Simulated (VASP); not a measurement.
# Ti2Si13Sn in VASP: a series of runs

Ti2Si13Sn is run at these levels: PBE; tasks: single point.

Everything below comes from runs of VASP 6.6.1. Logs are shortened: lines on timing, memory, paths and dates and some standing lists are left out, and cuts for length are marked.

## 1. The cell of the first run

The cell holds a disordered packing, 16 atoms: a = 6.783 Å, b = 6.467 Å, c = 6.462 Å, α = 87.67°, β = 88.07°, γ = 90.59°.

## 2. Single point, PBE

File INCAR:

```
SYSTEM = Ti2Si13Sn
PREC = Accurate ; ENCUT = 520
EDIFF = 1E-7 ; ISMEAR = -1
SIGMA = 0.206 ; LREAL = Auto
LASPH = .TRUE. ; NELM = 100
ALGO = Normal ; ISIF = 2
LWAVE = .FALSE. ; LCHARG = .FALSE.
GGA = PE ; NBANDS = 59
ISYM = 0
```

File KPOINTS:

```
Automatic mesh
0
Gamma
  1 1 1
  0.25 0.25 0.25
```

File POSCAR:

```
Ti2Si13Sn
1.0
    6.7816700000     -0.0349430000      0.1121080000
   -0.0349430000      6.4658950000      0.1319420000
    0.1121080000      0.1319420000      6.4600740000
Si Ti Sn
13 2 1
Direct
    0.6350274319      0.4996302190      0.1217673566
    0.0196870414      0.9101920200      0.2280463613
    0.8312632373      0.2379909981     -0.0289973872
    0.6685389512      0.9212993140      0.2411372317
    0.2520640496      0.7155142415      0.3646217092
    0.2754605622      0.3576403438      0.1331608407
    0.2378918741      0.0980330396      0.4141843797
    0.8258285707      0.6199101883      0.7904135186
    0.4839601701      0.3645458613      0.4340828423
    1.0133424184      0.5607508403      0.1254276067
    0.3593828181      0.2248442770      0.8162937309
    0.4172546711      0.8075867368      1.0551612573
    0.2469962951      0.6492735946      0.7450690631
    0.0316826623     -0.0708518132      0.8427754001
    0.5596240591     -0.0716729857      0.5705911949
    0.8627056331      0.2809328401      0.5634542199
```

Potentials or basis: VASP PAW PBE potentials, release 64 (Si, Ti_sv, Sn_d).

On the command line:

```sh
$ cat potpaw_PBE.64/Si/POTCAR potpaw_PBE.64/Ti_sv/POTCAR potpaw_PBE.64/Sn_d/POTCAR > POTCAR
$ mpirun -np 1 vasp_std > vasp.out
```

OUTCAR:

```text
SYSTEM = Ti2Si13Sn
   PREC = Accurate
   ENCUT = 520
   EDIFF = 1E-7
   ISMEAR = -1
   LREAL = Auto
   LASPH = .TRUE.
   NELM = 100
   ISIF = 2
   GGA = PE
   ISYM = 0

 ion  position               nearest neighbor table
   1  0.635  0.500  0.122-   9 2.36   3 2.38  12 2.52   8 2.55  10 2.59   6 2.59   4 2.87
   2  0.020  0.910  0.228-   5 2.21   7 2.31  10 2.38   4 2.38  14 2.49   3 2.97  12 2.98  16 3.45

   3  0.831  0.238  0.971-   1 2.38  14 2.58  16 2.64  10 2.66   8 2.69   4 2.83   2 2.97
   4  0.669  0.921  0.241-  15 2.23  12 2.25   2 2.38   3 2.83   1 2.87
   5  0.252  0.716  0.365-   2 2.21  12 2.31  13 2.48  10 2.50   7 2.51   9 2.80   6 2.81  15 2.88

   6  0.275  0.358  0.133-  10 2.22  11 2.31   7 2.43   9 2.44   1 2.59   5 2.81  12 3.07  13 3.09

   7  0.238  0.098  0.414-   2 2.31   9 2.40   6 2.43   5 2.51  15 2.66  11 2.90  16 2.97
   8  0.826  0.620  0.790-  14 2.47   1 2.55  10 2.57   3 2.69  16 2.70  13 2.87
   9  0.484  0.365  0.434-   1 2.36   7 2.40   6 2.44  11 2.70  16 2.78   5 2.80  15 2.98
  10  0.013  0.561  0.125-   6 2.22   2 2.38   5 2.50   8 2.57   1 2.59   3 2.66  13 2.91  14 2.94
                            16 3.42
  11  0.359  0.225  0.816-   6 2.31   9 2.70  15 2.86  13 2.88   7 2.90  14 2.91  12 3.09
  12  0.417  0.808  0.055-   4 2.25   5 2.31   1 2.52  13 2.59   2 2.98   6 3.07  11 3.09
  13  0.247  0.649  0.745-  14 2.43   5 2.48  12 2.59   8 2.87  11 2.88  10 2.91  15 2.94   6 3.09

  14  0.032  0.929  0.843-  13 2.43   8 2.47   2 2.49   3 2.58  11 2.91  10 2.94  16 3.10
  15  0.560  0.928  0.571-   4 2.23   7 2.66  11 2.86   5 2.88  13 2.94   9 2.98  16 3.05
  16  0.863  0.281  0.563-   3 2.64   8 2.70   9 2.78   7 2.97  15 3.05  14 3.10  10 3.42   2 3.45

IMPORTANT INFORMATION: All symmetrisations will be switched off!
NOSYMM: (Re-)initialisation of all symmetry stuff for point group C_1.

----------------------------------------------------------------------------------------

                                     Primitive cell

  volume of cell :     283.0632

  direct lattice vectors                    reciprocal lattice vectors
     6.781670000 -0.034943000  0.112108000     0.147503286  0.000849726 -0.002577124
    -0.034943000  6.465895000  0.131942000     0.000849726  0.154727010 -0.003174925
     0.112108000  0.131942000  6.460074000    -0.002577124 -0.003174925  0.154906557

  length of vectors
     6.782686577  6.467335453  6.462393750     0.147528244  0.154761913  0.154960521

  position of ions in fractional coordinates (direct lattice)
     0.635027432  0.499630219  0.121767357
     0.019687041  0.910192020  0.228046361
     0.831263237  0.237990998  0.971002613
     0.668538951  0.921299314  0.241137232
     0.252064050  0.715514242  0.364621709
     0.275460562  0.357640344  0.133160841
[... 8 lines left out ...]
     0.559624059  0.928327014  0.570591195
     0.862705633  0.280932840  0.563454220

  ion indices of the primitive-cell ions
   primitive index   ion index
                 1           1
                 2           2
                 3           3
                 4           4
                 5           5
                 6           6
[... 8 lines left out ...]
                15          15
                16          16

----------------------------------------------------------------------------------------

 KPOINTS: Automatic mesh

Automatic generation of k-mesh.
 Grid dimensions read from file:
 generate k-points for:    1    1    1

 Generating k-lattice:

  Cartesian coordinates                     Fractional coordinates (reciprocal lattice)
     0.147503286  0.000849726 -0.002577124     1.000000000  0.000000000 -0.000000000
     0.000849726  0.154727010 -0.003174925     0.000000000  1.000000000  0.000000000
    -0.002577124 -0.003174925  0.154906557     0.000000000 -0.000000000  1.000000000

  Length of vectors
     0.147528244  0.154761913  0.154960521

  Shift w.r.t. Gamma in fractional coordinates (k-lattice)
     0.250000000  0.250000000  0.250000000

 Subroutine IBZKPT returns following result:
 ===========================================

 Found      1 irreducible k-points:

 Following reciprocal coordinates:
            Coordinates               Weight
  0.250000  0.250000  0.250000      2.000000
   k-points           NKPTS =      1   k-points in BZ     NKDIM =      1   number of bands    NBANDS=     59
   number of dos      NEDOS =    301   number of ions     NIONS =     16
   total plane-waves  NPLWV = 115200
   dimension x,y,z NGX =    50 NGY =   48 NGZ =   48
   dimension x,y,z NGXF=   100 NGYF=   96 NGZF=   96
   ions per type =              13   2   1
   NGX,Y,Z   is equivalent  to a cutoff of  12.26, 12.34, 12.35 a.u.
   NGXF,Y,Z  is equivalent  to a cutoff of  24.51, 24.68, 24.70 a.u.
 SYSTEM =  Ti2Si13Sn
   PREC   = accura    normal or accurate (medium, high low for compatibility)
   ISTART =      0    job   : 0-new  1-cont  2-samecut
   ICHARG =      2    charge: 1-file 2-atom 10-const
   ISPIN  =      1    spin polarized calculation?
   LNONCOLLINEAR =      F non collinear calculations
   LSORBIT =      F    spin-orbit coupling
   LASPH  =      T    aspherical Exc in radial PAW
   ENCUT  =  520.0 eV  38.22 Ry    6.18 a.u.  12.61 12.02 12.02*2*pi/ulx,y,z
   NELM   =    100;   NELMIN=  2; NELMDL= -5     # of ELM steps
   EDIFF  = 0.1E-06   stopping-criterion for ELM
   LREAL  =      T    real-space projection
   EDIFFG = 0.1E-05   stopping-criterion for IOM
   NSW    =      0    number of steps for IOM
   IBRION =     -1    ionic relax: 0-MD 1-quasi-New 2-CG
   NFREE  =      0    steps in history (QN), initial steepest desc. (CG)
   ISIF   =      2    stress and relaxation
   ISYM   =      0    0-nonsym 1-usesym 2-fastsym
   POTIM  = 0.5000    time-step for ionic-motion
   TEBEG  =    0.0;   TEEND  =   0.0 temperature during run
   PSTRESS=    0.0 pullay stress
   NELECT =      90.0000    total number of electrons
   NUPDOWN=      -1.0000    fix difference up-down
   EMIN   =  10.00;   EMAX   =-10.00  energy-range for DOS
   EFERMI =   0.00;   METHOD = LEGACY
   ISMEAR =    -1;   SIGMA  =   0.21  broadening in eV -4-tet -1-fermi 0-gaus
   EFERMI_NEDOS =   21; number of points for ismear=-14 and -15
   IALGO  =     38    algorithm
   IMIX   =      4    mixing-type and parameters
     AMIX     =   0.40;   BMIX     =  1.00
     AMIX_MAG =   1.60;   BMIX_MAG =  1.00
  volume/ion in A,a.u.               =      17.69       119.39
  Fermi-wavevector in a.u.,A,eV,Ry     =   1.117364  2.111511 16.986894  1.248501
  Thomas-Fermi vector in A             =   2.253986
   LORBIT       =      0    0 simple, 1 ext, 2 COOP (PROOUT), +10 PAW based schemes
   GGA     = PE    functional components
   LHFCALC =     F    Hartree Fock is set to
   AEXX    =    0.0000 exact exchange contribution
   IVDW    =     0    specifies the selected vdW correction
   LEPSILON=     F    determine dielectric tensor
   LRPA    =     F    only Hartree local field effects (RPA)
 non-spin polarized calculation
  energy-cutoff  :      520.00
  volume of cell :      283.06
 maximum number of plane-waves:      7631
 NGX is ok and might be reduce to    50
   NGX = 25   NGY = 25   NGZ = 23

 number of electron      90.0000015 magnetization

 Free energy of the ion-electron system (eV)
  ---------------------------------------------------
  ext. energy  EPLUGINS =         0.00000000
  ---------------------------------------------------
  free energy    TOTEN  =       -82.82047649 eV

  energy without entropy =      -81.50271675  energy(sigma->0) =      -82.16159662

 E-fermi :   7.7338     XC(G=0): -10.4470

 val. band max:        7.6394228468   @ k =   0.2500   0.2500   0.2500
 cond. band min:       7.7428643674   @ k =   0.2500   0.2500   0.2500
 fundamental gap:      0.1034415206
 Fermi energy:         7.7338037314

 k-point     1 :       0.2500    0.2500    0.2500
  band No.  band energies     occupation
      1     -49.1967      2.00000
      2     -49.0330      2.00000
      3     -25.5552      2.00000
      4     -25.5106      2.00000
      5     -25.4216      2.00000
      6     -25.4025      2.00000
[... 49 lines left out ...]
     56       9.7981      0.00009
     57      10.2878      0.00001
 [bands above 57 left out]

------------------------ aborting loop because EDIFF is reached ----------------------------------------

  FORCE on cell =-STRESS in cart. coord.  units (eV):
  Direction    XX          YY          ZZ          XY          YZ          ZX
  --------------------------------------------------------------------------------------
  -------------------------------------------------------------------------------------
  Total        1.2695964      0.9342608     19.1728181      8.4585669      7.8314955      3.6126403
  in kB        7.1860932      5.2880467    108.5208356     47.8766733     44.3273614     20.4480499
  external PRESSURE =      40.3316585 kB  Pullay stress =       0.0000000 kB

 VOLUME and BASIS-vectors are now :
 -----------------------------------------------------------------------------
  energy-cutoff  :      520.00
  volume of cell :      283.06
      direct lattice vectors                 reciprocal lattice vectors
     6.781670000 -0.034943000  0.112108000     0.147503286  0.000849726 -0.002577124
    -0.034943000  6.465895000  0.131942000     0.000849726  0.154727010 -0.003174925
     0.112108000  0.131942000  6.460074000    -0.002577124 -0.003174925  0.154906557

 POSITION                                       TOTAL-FORCE (eV/Angst)
 -----------------------------------------------------------------------------------
      4.30274      3.22443      0.92374         0.083278      0.142460     -0.418839
      0.12727      5.91461      1.59550        -1.236413      1.202422     -0.709032
      5.73789      1.63789      6.39734         0.494812     -0.030799      0.865186
      4.52865      5.96548      1.75427         1.146268      0.466333     -2.321258
      1.72529      4.66574      2.47815         1.897538     -1.592544      2.201010
      1.87051      2.32041      0.93830         0.571165     -0.435029      0.098897
[... 8 lines left out ...]
      3.82671      6.05820      3.87128        -1.966077      0.674663      3.597667
      5.90394      1.86068      3.77374         0.348550     -0.133549     -0.617340
 -----------------------------------------------------------------------------------
    total drift:                               -0.004874      0.000476      0.000657

  FREE ENERGIE OF THE ION-ELECTRON SYSTEM (eV)
  ---------------------------------------------------
  free  energy   TOTEN  =       -82.8204764850 eV

  energy  without entropy=      -81.5027167517  energy(sigma->0) =      -82.16159662
```

Run time: 62 s. Hardware: 1 thread of Intel Xeon 8259CL, shared host; peak memory 0.32 GiB.

What came out:

| Quantity | Value |
| --- | --- |
| Free energy | -82.8205 eV |
| Pressure | 4.0 GPa |
| Largest force | 4.155 eV/Å |

Forces on the atoms (eV/Å):
```
Si   0.083  0.142 -0.419
Si  -1.236  1.202 -0.709
Si   0.495 -0.031  0.865
Si   1.146  0.466 -2.321
Si   1.898 -1.593  2.201
Si   0.571 -0.435  0.099
Si   0.017  0.338  0.775
Si  -0.723 -0.269 -0.884
Si   0.203  0.665  1.535
Si  -1.680 -0.373 -0.646
Si   0.237  0.148 -0.948
Si  -0.808  0.074 -1.754
Si   0.898 -1.963 -0.803
Ti   0.516  1.086  0.029
Ti  -1.966  0.675  3.598
Sn   0.349 -0.134 -0.617
```

Stress tensor (GPa, compression positive):
```
 0.72  4.79  2.04
 4.79  0.53  4.43
 2.04  4.43 10.85
```

Caveat: the k points lie up to 0.97 Å⁻¹ apart; the atoms stand as in a frame of molecular dynamics; spin-orbit coupling is left out, which moves the levels of the heavy elements.

(Part 1 of 2 ends here.)
